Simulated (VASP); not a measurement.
A convergence study with VASP on CsCl (CsCl type): one setting is varied, all else stays as given below, so the limit is that of these other settings. The cell's lengths are 1 % over those of the tabulated start and one atom is moved, so it is off equilibrium.

```
CELL_PARAMETERS angstrom
      4.16120     0.00000     0.00000
      0.00000     4.16120     0.00000
      0.00000     0.00000     4.16120
ATOMIC_POSITIONS crystal
  Cs 0.00000 0.00000 0.00000
  Cl 0.51456 0.50000 0.50000
```

All values below come from PBE GGA, VASP's PBE PAW potentials (set 64) (plane waves; VASP 6.6.1). The tightest run used: 1000 eV cut-off, 7×7×7 Γ-centred mesh, Gaussian smearing of 0.050 eV, potentials Cs_sv Cl.

Unless said otherwise, spin-orbit coupling is left out, though it shifts the bands of the heavy elements here. Gaps are read on the run's mesh, which can miss a band edge.

Q: The settings run are ENCUT = 150; ENCUT = 200; ENCUT = 250; ENCUT = 300; ENCUT = 350; ENCUT = 400; ENCUT = 450; ENCUT = 500; ENCUT = 550; ENCUT = 600; ENCUT = 650; ENCUT = 700; ENCUT = 750; ENCUT = 800; ENCUT = 850; ENCUT = 1000. From which on does the stress (every component) stay within 0.1 GPa of the tightest run?

A: From ENCUT = 350 on: it is off by 0.03 there and by no more than 0.1 in any finer run, while ENCUT = 300 is off by 0.19.
| setting | E (eV/atom) | pressure (GPa) | largest force (eV/Å) | gap on the mesh (eV) | plane waves | difference judged (GPa) |
|---|---|---|---|---|---|---|
| ENCUT = 150 | -3.3084 | -17.50 | 0.049 | 4.998 | 308 | 18.08 |
| ENCUT = 200 | -3.2585 | -4.45 | 0.044 | 5.120 | 474 | 5.02 |
| ENCUT = 250 | -3.2678 | -0.55 | 0.044 | 5.125 | 663 | 1.12 |
| ENCUT = 300 | -3.2677 | 0.39 | 0.044 | 5.134 | 870 | 0.19 |
| ENCUT = 350 | -3.2679 | 0.54 | 0.044 | 5.135 | 1084 | 0.03 |
| ENCUT = 400 | -3.2677 | 0.54 | 0.044 | 5.135 | 1357 | 0.04 |
| ENCUT = 450 | -3.2677 | 0.53 | 0.044 | 5.136 | 1582 | 0.05 |
| ENCUT = 500 | -3.2678 | 0.54 | 0.044 | 5.137 | 1841 | 0.04 |
| ENCUT = 550 | -3.2678 | 0.56 | 0.044 | 5.138 | 2128 | 0.02 |
| ENCUT = 600 | -3.2679 | 0.57 | 0.044 | 5.138 | 2469 | 0.00 |
| ENCUT = 650 | -3.2679 | 0.58 | 0.044 | 5.138 | 2729 | 0.00 |
| ENCUT = 700 | -3.2679 | 0.57 | 0.044 | 5.137 | 3052 | 0.00 |
| ENCUT = 750 | -3.2679 | 0.57 | 0.044 | 5.137 | 3407 | 0.00 |
| ENCUT = 800 | -3.2679 | 0.57 | 0.044 | 5.137 | 3755 | 0.01 |
| ENCUT = 850 | -3.2678 | 0.57 | 0.044 | 5.137 | 4072 | 0.00 |
| ENCUT = 1000 | -3.2677 | 0.58 | 0.044 | 5.137 | 5192 | 0.00 |

Left out are rungs that failed or repeat a setting and relaxations that didn't move; long series are thinned to 24 rows.

The compound is CsCl in the CsCl type structure. The cell was not relaxed at this level, it is distorted from the ideal structure.
